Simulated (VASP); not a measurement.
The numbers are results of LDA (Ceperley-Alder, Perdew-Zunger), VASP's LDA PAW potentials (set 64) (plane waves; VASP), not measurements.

Input for VASP

File KPOINTS_OPT:
```
k-points along high-symmetry lines
16
Line-mode
Reciprocal
  0.000000   0.000000   0.000000 ! GAMMA
  0.500000   0.000000   0.500000 ! X

  0.500000   0.000000   0.500000 ! X
  0.625000   0.250000   0.625000 ! U

  0.375000   0.375000   0.750000 ! K
  0.000000   0.000000   0.000000 ! GAMMA

  0.000000   0.000000   0.000000 ! GAMMA
  0.500000   0.500000   0.500000 ! L

  0.500000   0.500000   0.500000 ! L
  0.500000   0.250000   0.750000 ! W

  0.500000   0.250000   0.750000 ! W
  0.500000   0.000000   0.500000 ! X
```

### INCAR
```
SYSTEM = Mg2Si
PREC = Accurate
ENCUT = 400
EDIFF = 1E-7
NELM = 100
ALGO = Normal
LREAL = .FALSE.
LASPH = .TRUE.
ISMEAR = 0
SIGMA = 0.05
LWAVE = .TRUE.
LCHARG = .FALSE.
LORBIT = 11
ISIF = 2
```

### KPOINTS
```
Automatic
0
G
 7 7 7
```

File POSCAR:
```
Mg2Si
2.9947980
  0.0000000000   0.9999999223   0.9999999223
  0.9999999223   0.0000000000   0.9999999223
  0.9999999223   0.9999999223   0.0000000000
Mg Si
2 1
Cartesian
  0.4999999611   0.4999999611   0.4999999611
  1.4999998834   1.4999998834   1.4999998834
  0.9999999223   0.9999999223   0.0000000000
```

POTCAR, in this order: Mg Si (LDA.64 set). Program: vasp_std.

Output of the run:

### OSZICAR
```
       N       E                     dE             d eps       ncg     rms          rms(c)
DAV:   1     0.339127105065E+01    0.33913E+01   -0.24894E+03   320   0.590E+02
DAV:   2    -0.102555197878E+02   -0.13647E+02   -0.13018E+02   456   0.635E+01
DAV:   3    -0.105701765781E+02   -0.31466E+00   -0.31466E+00   392   0.102E+01
DAV:   4    -0.105723261198E+02   -0.21495E-02   -0.21495E-02   544   0.833E-01
DAV:   5    -0.105723287472E+02   -0.26274E-05   -0.26278E-05   376   0.245E-02    0.400E+00
DAV:   6    -0.100185128943E+02    0.55382E+00   -0.12512E+00   360   0.488E+00    0.231E+00
DAV:   7    -0.992363020511E+01    0.94883E-01   -0.43654E-01   424   0.298E+00    0.106E+00
DAV:   8    -0.991915503759E+01    0.44752E-02   -0.10823E-02   376   0.753E-01    0.184E-01
DAV:   9    -0.991905309056E+01    0.10195E-03   -0.40665E-04   432   0.109E-01    0.109E-01
DAV:  10    -0.991905693736E+01   -0.38468E-05   -0.42539E-05   464   0.386E-02    0.601E-02
DAV:  11    -0.991905572820E+01    0.12092E-05   -0.84598E-07   432   0.721E-03    0.122E-02
DAV:  12    -0.991905569136E+01    0.36836E-07   -0.14019E-07   296   0.207E-03
   1 F= -.99190557E+01 E0= -.99188379E+01  d E =-.435579E-03
       N       E                     dE             ncg
       N       E                     dE             ncg
       N       E                     dE             ncg
       N       E                     dE             ncg
       N       E                     dE             ncg
```

**OUTCAR**
```
------------------------ aborting loop because EDIFF is reached ----------------------------------------
  FORCE on cell =-STRESS in cart. coord.  units (eV):
  Direction    XX          YY          ZZ          XY          YZ          ZX
  --------------------------------------------------------------------------------------
  Total        3.3392378      3.3392378      3.3392378     -0.0000000     -0.0000000      0.0000000
  in kB       99.5922245     99.5922245     99.5922245     -0.0000000     -0.0000000      0.0000000
  external PRESSURE =      99.5922245 kB  Pullay stress =       0.0000000 kB
  volume of cell :       53.72
      direct lattice vectors                 reciprocal lattice vectors
     0.000000000  2.994797767  2.994797767    -0.166956182  0.166956182  0.166956182
     2.994797767  0.000000000  2.994797767     0.166956182 -0.166956182  0.166956182
     2.994797767  2.994797767  0.000000000     0.166956182  0.166956182 -0.166956182
  FREE ENERGIE OF THE ION-ELECTRON SYSTEM (eV)
  ---------------------------------------------------
  free  energy   TOTEN  =        -9.9190556914 eV

  energy  without entropy=       -9.9186201124  energy(sigma->0) =       -9.91883790

 total charge

# of ion       s       p       d       tot
------------------------------------------
    1        0.203   0.189   0.035   0.427
    2        0.203   0.189   0.035   0.427
    3        0.766   1.061   0.000   1.827
--------------------------------------------------
tot          1.173   1.438   0.071   2.682
```
(Selected blocks of OUTCAR.)

The compound is Mg2Si in the antifluorite structure. This cell is one point of a volume scan, at 0.88 of the reference volume.
